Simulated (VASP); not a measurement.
All values below come from PBEsol GGA, VASP's PBE PAW potentials (set 64) (plane waves; VASP).

A VASP calculation is set up with these files.

**INCAR**
```
SYSTEM = Ta
PREC = Accurate
ENCUT = 530
EDIFF = 1E-7
NELM = 100
ALGO = Normal
LREAL = .FALSE.
LASPH = .TRUE.
ISMEAR = 1
SIGMA = 0.1
GGA = PS
LMAXMIX = 6
LWAVE = .FALSE.
LCHARG = .FALSE.
IBRION = 6
ISIF = 3
NFREE = 2
POTIM = 0.015
NSW = 1
```

File KPOINTS:
```
Automatic mesh
0
Gamma
14 14 14
0 0 0
```

### POSCAR
```
Ta
1
    0.0000000000     2.0879023599     2.0879023599
    2.0879023599    -0.0000000000     2.0879023599
    2.0879023599     2.0879023599    -0.0000000000
Ta
1
Direct
  0.0000000000   0.0000000000   0.0000000000
```

POTCAR, in this order: Ta_pv (PBE.64 set). Program: vasp_std.

Output of the run:

OSZICAR:
```
...
DAV:   6    -0.122844398106E+02    0.38539E-04   -0.25863E-06  5262   0.182E-02    0.295E-03
DAV:   7    -0.122844376902E+02    0.21204E-05   -0.18333E-07  3640   0.501E-03    0.752E-04
DAV:   8    -0.122844367973E+02    0.89289E-06   -0.90452E-09  2252   0.107E-03    0.867E-05
DAV:   9    -0.122844366217E+02    0.17551E-06   -0.78955E-10  2239   0.324E-04    0.595E-05
DAV:  10    -0.122844366047E+02    0.17042E-07   -0.21545E-10  2224   0.171E-04
   6 F= -.12284437E+02 E0= -.12284504E+02  d E =0.203264E-03
       N       E                     dE             d eps       ncg     rms          rms(c)
DAV:   1    -0.123618994410E+02   -0.77463E-01   -0.29396E+00  4436   0.224E+01    0.220E+00
DAV:   2    -0.123010034761E+02    0.60896E-01   -0.79868E-02  4582   0.362E+00    0.878E-01
DAV:   3    -0.122842331271E+02    0.16770E-01   -0.51815E-02  4881   0.269E+00    0.343E-01
DAV:   4    -0.122844368537E+02   -0.20373E-03   -0.12007E-03  4873   0.396E-01    0.799E-02
DAV:   5    -0.122843811496E+02    0.55704E-04   -0.26769E-04  4792   0.202E-01    0.423E-02
DAV:   6    -0.122843825352E+02   -0.13856E-05   -0.47596E-06  4709   0.275E-02    0.585E-03
DAV:   7    -0.122843824984E+02    0.36810E-07   -0.76031E-07  4768   0.104E-02
   7 F= -.12284382E+02 E0= -.12284433E+02  d E =0.151321E-03
       N       E                     dE             d eps       ncg     rms          rms(c)
DAV:   1    -0.123149492191E+02   -0.30567E-01   -0.14191E+00 13480   0.141E+01    0.122E+00
DAV:   2    -0.122907889453E+02    0.24160E-01   -0.36730E-02 14777   0.219E+00    0.500E-01
DAV:   3    -0.122846993651E+02    0.60896E-02   -0.20519E-02 15221   0.149E+00    0.186E-01
DAV:   4    -0.122847420440E+02   -0.42679E-04   -0.29371E-04 14553   0.204E-01    0.773E-02
DAV:   5    -0.122847478396E+02   -0.57956E-05   -0.40249E-05 18158   0.612E-02    0.185E-02
DAV:   6    -0.122847479109E+02   -0.71267E-07   -0.94923E-07 14142   0.113E-02
   8 F= -.12284748E+02 E0= -.12284798E+02  d E =0.151118E-03
       N       E                     dE             d eps       ncg     rms          rms(c)
DAV:   1    -0.123247166980E+02   -0.39969E-01   -0.97977E-01 13542   0.921E+00    0.102E+00
DAV:   2    -0.122922604405E+02    0.32456E-01   -0.43849E-02 15404   0.175E+00    0.463E-01
DAV:   3    -0.122846980747E+02    0.75624E-02   -0.25647E-02 17149   0.119E+00    0.148E-01
DAV:   4    -0.122847442659E+02   -0.46191E-04   -0.49752E-04 14064   0.261E-01    0.117E-01
DAV:   5    -0.122847479063E+02   -0.36404E-05   -0.11213E-05 18574   0.362E-02    0.965E-03
DAV:   6    -0.122847478989E+02    0.73890E-08   -0.21911E-07 10830   0.494E-03
   9 F= -.12284748E+02 E0= -.12284798E+02  d E =0.151100E-03
       N       E                     dE             d eps       ncg     rms          rms(c)
DAV:   1    -0.122820040969E+02    0.27438E-02   -0.87169E-01 14103   0.889E+00    0.614E-01
DAV:   2    -0.122762869734E+02    0.57171E-02   -0.17957E-02 16351   0.123E+00    0.314E-01
DAV:   3    -0.122803639582E+02   -0.40770E-02   -0.13362E-02 17617   0.856E-01    0.111E-01
DAV:   4    -0.122837097736E+02   -0.33458E-02   -0.11256E-03 16728   0.292E-01    0.255E-02
DAV:   5    -0.122846748050E+02   -0.96503E-03   -0.74276E-05 18140   0.699E-02    0.924E-03
DAV:   6    -0.122847417106E+02   -0.66906E-04   -0.12015E-06 14306   0.126E-02    0.106E-03
DAV:   7    -0.122847442445E+02   -0.25339E-05   -0.97434E-09  7491   0.123E-03    0.375E-04
DAV:   8    -0.122847473292E+02   -0.30847E-05   -0.26444E-09  6828   0.576E-04    0.104E-04
DAV:   9    -0.122847477892E+02   -0.45999E-06   -0.28829E-10  6798   0.214E-04    0.398E-05
DAV:  10    -0.122847479077E+02   -0.11855E-06   -0.54376E-11  6770   0.849E-05    0.183E-05
DAV:  11    -0.122847479289E+02   -0.21191E-07   -0.14479E-11  6747   0.426E-05
  10 F= -.12284748E+02 E0= -.12284798E+02  d E =0.151119E-03
       N       E                     dE             d eps       ncg     rms          rms(c)
DAV:   1    -0.123246691153E+02   -0.39921E-01   -0.99937E-01 13968   0.935E+00    0.102E+00
DAV:   2    -0.122922748244E+02    0.32394E-01   -0.43923E-02 15748   0.176E+00    0.463E-01
DAV:   3    -0.122846979457E+02    0.75769E-02   -0.25585E-02 17198   0.119E+00    0.144E-01
DAV:   4    -0.122847445548E+02   -0.46609E-04   -0.50363E-04 14084   0.262E-01    0.114E-01
DAV:   5    -0.122847479424E+02   -0.33876E-05   -0.11028E-05 18565   0.356E-02    0.953E-03
DAV:   6    -0.122847479207E+02    0.21756E-07   -0.25746E-07 11506   0.527E-03
  11 F= -.12284748E+02 E0= -.12284798E+02  d E =0.151082E-03
       N       E                     dE             d eps       ncg     rms          rms(c)
DAV:   1    -0.123066711428E+02   -0.21923E-01   -0.83491E-01 14154   0.855E+00    0.602E-01
DAV:   2    -0.122922376001E+02    0.14434E-01   -0.19606E-02 16666   0.127E+00    0.313E-01
DAV:   3    -0.122856116438E+02    0.66260E-02   -0.14448E-02 18407   0.893E-01    0.919E-02
DAV:   4    -0.122848306212E+02    0.78102E-03   -0.11890E-03 16565   0.298E-01    0.122E-02
DAV:   5    -0.122847522730E+02    0.78348E-04   -0.54654E-05 18123   0.620E-02    0.765E-03
DAV:   6    -0.122847478980E+02    0.43749E-05   -0.81609E-07 14452   0.993E-03    0.517E-04
DAV:   7    -0.122847477373E+02    0.16078E-06   -0.11579E-08  7494   0.114E-03    0.260E-04
DAV:   8    -0.122847478534E+02   -0.11609E-06   -0.17701E-09  6852   0.479E-04    0.358E-05
DAV:   9    -0.122847478903E+02   -0.36959E-07   -0.22249E-10  6809   0.181E-04
  12 F= -.12284748E+02 E0= -.12284798E+02  d E =0.151119E-03
       N       E                     dE             d eps       ncg     rms          rms(c)
DAV:   1    -0.123246461712E+02   -0.39898E-01   -0.10117E+00 14368   0.938E+00    0.101E+00
DAV:   2    -0.122922886540E+02    0.32358E-01   -0.43962E-02 16102   0.176E+00    0.463E-01
DAV:   3    -0.122846979592E+02    0.75907E-02   -0.25466E-02 17086   0.119E+00    0.140E-01
DAV:   4    -0.122847447036E+02   -0.46744E-04   -0.50749E-04 14062   0.263E-01    0.110E-01
DAV:   5    -0.122847479207E+02   -0.32171E-05   -0.11301E-05 18708   0.360E-02    0.856E-03
DAV:   6    -0.122847479243E+02   -0.35975E-08   -0.15462E-07 10387   0.440E-03
  13 F= -.12284748E+02 E0= -.12284798E+02  d E =0.151100E-03
       N       E                     dE             d eps       ncg     rms          rms(c)
DAV:   1    -0.122828626128E+02    0.18853E-02   -0.13588E+00  1872   0.130E+01    0.345E-01
DAV:   2    -0.122848122528E+02   -0.19496E-02   -0.56297E-02  1974   0.295E+00    0.218E-01
DAV:   3    -0.122855115263E+02   -0.69927E-03   -0.12063E-02  2725   0.871E-01    0.212E-02
DAV:   4    -0.122856132773E+02   -0.10175E-03   -0.17236E-04  1967   0.170E-01    0.123E-02
DAV:   5    -0.122856704424E+02   -0.57165E-04   -0.13717E-06  2487   0.125E-02    0.238E-03
DAV:   6    -0.122856739659E+02   -0.35235E-05   -0.54949E-08  1323   0.297E-03    0.379E-04
DAV:   7    -0.122856751678E+02   -0.12019E-05   -0.39851E-09   977   0.837E-04    0.432E-05
DAV:   8    -0.122856752955E+02   -0.12766E-06   -0.29769E-10   957   0.239E-04    0.116E-05
DAV:   9    -0.122856753689E+02   -0.73487E-07   -0.37776E-11   951   0.842E-05
  14 F= -.12285675E+02 E0= -.12285693E+02  d E =0.535760E-04
       N       E                     dE             d eps       ncg     rms          rms(c)
DAV:   1    -0.122707507609E+02    0.14925E-01   -0.36811E+00  1885   0.223E+01    0.154E-01
DAV:   2    -0.122861944998E+02   -0.15444E-01   -0.16627E-01  1916   0.521E+00    0.944E-02
DAV:   3    -0.122856967038E+02    0.49780E-03   -0.14390E-03  2158   0.436E-01    0.152E-02
DAV:   4    -0.122856762218E+02    0.20482E-04   -0.12191E-04  2043   0.126E-01    0.548E-03
DAV:   5    -0.122856754052E+02    0.81660E-06   -0.30674E-06  2164   0.206E-02    0.136E-03
DAV:   6    -0.122856753710E+02    0.34168E-07   -0.96238E-08  1638   0.390E-03
  15 F= -.12285675E+02 E0= -.12285693E+02  d E =0.535522E-04
```

File OUTCAR:
```
------------------------ aborting loop because EDIFF is reached ----------------------------------------
  FORCE on cell =-STRESS in cart. coord.  units (eV):
  Direction    XX          YY          ZZ          XY          YZ          ZX
  --------------------------------------------------------------------------------------
  Total        0.0072264      0.0072264      0.0072264     -0.0000000      0.0000000      0.0000000
  in kB        0.6360251      0.6360251      0.6360251     -0.0000000      0.0000000      0.0000000
  external PRESSURE =       0.6360251 kB  Pullay stress =       0.0000000 kB
  volume of cell :       18.20
      direct lattice vectors                 reciprocal lattice vectors
     0.000000000  2.087902360  2.087902360    -0.239474800  0.239474800  0.239474800
     2.087902360  0.000000000  2.087902360     0.239474800 -0.239474800  0.239474800
     2.087902360  2.087902360  0.000000000     0.239474800  0.239474800 -0.239474800
 POSITION                                       TOTAL-FORCE (eV/Angst)
 -----------------------------------------------------------------------------------
     -0.01500      0.00000      0.00000        -0.000000      0.000000     -0.000000
 -----------------------------------------------------------------------------------
    total drift:                               -0.001155     -0.000000     -0.000000
  FREE ENERGIE OF THE ION-ELECTRON SYSTEM (eV)
  ---------------------------------------------------
  free  energy   TOTEN  =       -12.2856753710 eV

  energy  without entropy=      -12.2857289232  energy(sigma->0) =      -12.28569322

   1 f/i=    0.000000 THz     0.000000 2PiTHz    0.000000 cm-1     0.000000 meV
             X         Y         Z           dx          dy          dz
      0.000000  0.000000  0.000000     0.707107   -0.707107    0.000000

   2 f/i=    0.000000 THz     0.000000 2PiTHz    0.000000 cm-1     0.000000 meV
             X         Y         Z           dx          dy          dz
      0.000000  0.000000  0.000000    -0.707107   -0.707107    0.000000

   3 f/i=    0.000000 THz     0.000000 2PiTHz    0.000000 cm-1     0.000000 meV
             X         Y         Z           dx          dy          dz
      0.000000  0.000000  0.000000     0.000000    0.000000    1.000000

 ELASTIC MODULI CONTR FROM IONIC RELAXATION (kBar)
 Direction    XX          YY          ZZ          XY          YZ          ZX
 --------------------------------------------------------------------------------
 XX           0.0000      0.0000      0.0000      0.0000      0.0000      0.0000
 YY           0.0000      0.0000      0.0000      0.0000      0.0000      0.0000
 ZZ           0.0000      0.0000      0.0000      0.0000      0.0000      0.0000
 XY           0.0000      0.0000      0.0000      0.0000      0.0000      0.0000
 YZ           0.0000      0.0000      0.0000      0.0000      0.0000      0.0000
 ZX           0.0000      0.0000      0.0000      0.0000      0.0000      0.0000
 --------------------------------------------------------------------------------

 TOTAL ELASTIC MODULI (kBar)
 Direction    XX          YY          ZZ          XY          YZ          ZX
 --------------------------------------------------------------------------------
 XX         968.7518   2545.6004   2545.6004     -0.0000     -0.0000      0.0000
 YY        2545.6004    968.7518   2545.6004     -0.0000      0.0000      0.0000
 ZZ        2545.6004   2545.6004    968.7518      0.0000     -0.0000     -0.0000
 XY          -0.0000     -0.0000      0.0000    711.8354      0.0000      0.0000
 YZ          -0.0000      0.0000     -0.0000      0.0000    711.8354     -0.0000
 ZX           0.0000      0.0000     -0.0000      0.0000     -0.0000    711.8354
 --------------------------------------------------------------------------------
```
(Selected blocks of OUTCAR.)

Finite-difference elastic constants of metals are sensitive to mesh and smearing; shear constants can be off by tens of GPa.

The structure comes from a measured Ta entry (Fm-3m) of the Crystallography Open Database, whose conditions weren't checked. It was relaxed first, with its symmetry kept. This is fcc tantalum, not the bcc ground state: C11 comes out below C12, so the fcc crystal is mechanically unstable against tetragonal shear, and these constants aren't those of ordinary tantalum.
